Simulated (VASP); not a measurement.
Computed with PBE GGA with D4 dispersion, VASP's PBE PAW potentials (set 64) (plane waves; VASP).

VASP input:

### POSCAR
```
Er
1
    1.7796233795    -3.0823976746     0.0000000000
    1.7796233795     3.0823976746    -0.0000000000
   -0.0000000000     0.0000000000     5.4891747847
Er
2
Direct
  0.3333330000   0.6666670000   0.2500000000
  0.6666670000   0.3333330000   0.7500000000
```

### KPOINTS
```
k-points along high-symmetry lines
10
Line-mode
Reciprocal
  0.000000   0.000000   0.000000 ! GAMMA
  0.000000   0.500000   0.000000 ! M

  0.000000   0.500000   0.000000 ! M
 -0.333333   0.666667   0.000000 ! K

 -0.333333   0.666667   0.000000 ! K
  0.000000   0.000000   0.000000 ! GAMMA

  0.000000   0.000000   0.000000 ! GAMMA
  0.000000   0.000000   0.500000 ! A

  0.000000   0.000000   0.500000 ! A
  0.000000   0.500000   0.500000 ! L

  0.000000   0.500000   0.500000 ! L
 -0.333333   0.666667   0.500000 ! H

 -0.333333   0.666667   0.500000 ! H
  0.000000   0.000000   0.500000 ! A

  0.000000   0.500000   0.500000 ! L
  0.000000   0.500000   0.000000 ! M

 -0.333333   0.666667   0.500000 ! H
 -0.333333   0.666667   0.000000 ! K
```

### INCAR
```
ICHARG = 11   # fixed density
GGA = PE
IVDW = 13
NELM = 100
LASPH = T   # aspherical one-centre terms
ALGO = Normal   # blocked Davidson
ENCUT = 520   # plane-wave cut-off (eV)
EDIFF = 1E-7   # SCF stop (eV)
SIGMA = 0.05   # width (eV)
ISMEAR = 0   # Gaussian
LCHARG = F
LREAL = F   # projection in real space or not
LMAXMIX = 6   # l cut-off of mixed one-centre charges
LWAVE = F
PREC = Accurate
SYSTEM = Er
LORBIT = 11   # lm-projected
```

POTCAR, in this order: Er_3 (PBE.64 set). Program: vasp_std. Read from the step before: CHGCAR.

Output

**OSZICAR**
```
       N       E                     dE             d eps       ncg     rms          rms(c)
DAV:   1     0.485628431728E+02    0.48563E+02   -0.87185E+03  3924   0.137E+03
DAV:   2    -0.652488623313E+01   -0.55088E+02   -0.53579E+02  3905   0.540E+02
DAV:   3    -0.917147320679E+01   -0.26466E+01   -0.24615E+01  4229   0.604E+01
DAV:   4    -0.928038936927E+01   -0.10892E+00   -0.10489E+00  4189   0.982E+00
DAV:   5    -0.928825996021E+01   -0.78706E-02   -0.76319E-02  4073   0.202E+00
DAV:   6    -0.928845987316E+01   -0.19991E-03   -0.19955E-03  3971   0.360E-01
DAV:   7    -0.928847052223E+01   -0.10649E-04   -0.10646E-04  3986   0.836E-02
DAV:   8    -0.928847123913E+01   -0.71690E-06   -0.71699E-06  3335   0.185E-02
DAV:   9    -0.928847129802E+01   -0.58885E-07   -0.59000E-07  2721   0.592E-03
   1 F= -.96639904E+01 E0= -.96615553E+01  d E =-.487035E-02
```

### OUTCAR
```
 val. band max:        3.0919524106   @ k =   0.0000   0.5000   0.4444

 cond. band min:       3.1752909931   @ k =   0.0000   0.3333   0.0000



 k-point     1 :       0.0000    0.0000    0.0000
  band No.  band energies     occupation
      1     -21.9024      2.00000
      2     -21.3652      2.00000
      3     -21.3652      2.00000
      4     -21.2532      2.00000
      5     -21.2532      2.00000
      6     -21.1982      2.00000
      7      -2.4462      2.00000
      8       0.8240      2.00000
      9       4.2615      0.00000
     10       5.0215      0.00000
     11       5.0249      0.00000
     12       5.5752      0.00000
     13       5.7891      0.00000

 k-point     2 :       0.0000    0.0556    0.0000
  band No.  band energies     occupation
      1     -21.8961      2.00000
      2     -21.3773      2.00000
      3     -21.3696      2.00000
      4     -21.2662      2.00000
      5     -21.2546      2.00000
      6     -21.2015      2.00000
      7      -2.3716      2.00000
      8       0.8967      2.00000
      9       4.1776      0.00000
     10       4.8115      0.00000
     11       5.0985      0.00000
     12       5.7187      0.00000
     13       5.8003      0.00000

 k-point     3 :       0.0000    0.1111    0.0000
  band No.  band energies     occupation
      1     -21.8776      2.00000
      2     -21.4121      2.00000
      3     -21.3818      2.00000
      4     -21.3031      2.00000
      5     -21.2588      2.00000
      6     -21.2112      2.00000
      7      -2.1522      2.00000
      8       1.1060      2.00000
      9       3.9453      0.00000
     10       4.4098      0.00000
     11       5.3031      0.00000
     12       5.4459      0.00000
     13       5.8848      0.00000

 k-point     4 :       0.0000    0.1667    0.0000
  band No.  band energies     occupation
      1     -21.8480      2.00000
      2     -21.4655      2.00000
      3     -21.4000      2.00000
      4     -21.3584      2.00000
...
```

The 4f electrons are frozen in the core of the lanthanide potential, so 4f levels and their magnetism are missing. Er is a metal: band 10 crosses the Fermi level, and the band maximum and minimum at the top of the OUTCAR only part the more filled from the emptier states at the k-points of the path, so their difference is no band gap. The density is held fixed in this step, so its total energy and stress have no physical meaning.

The compound is Er in the hcp structure. It was relaxed first.
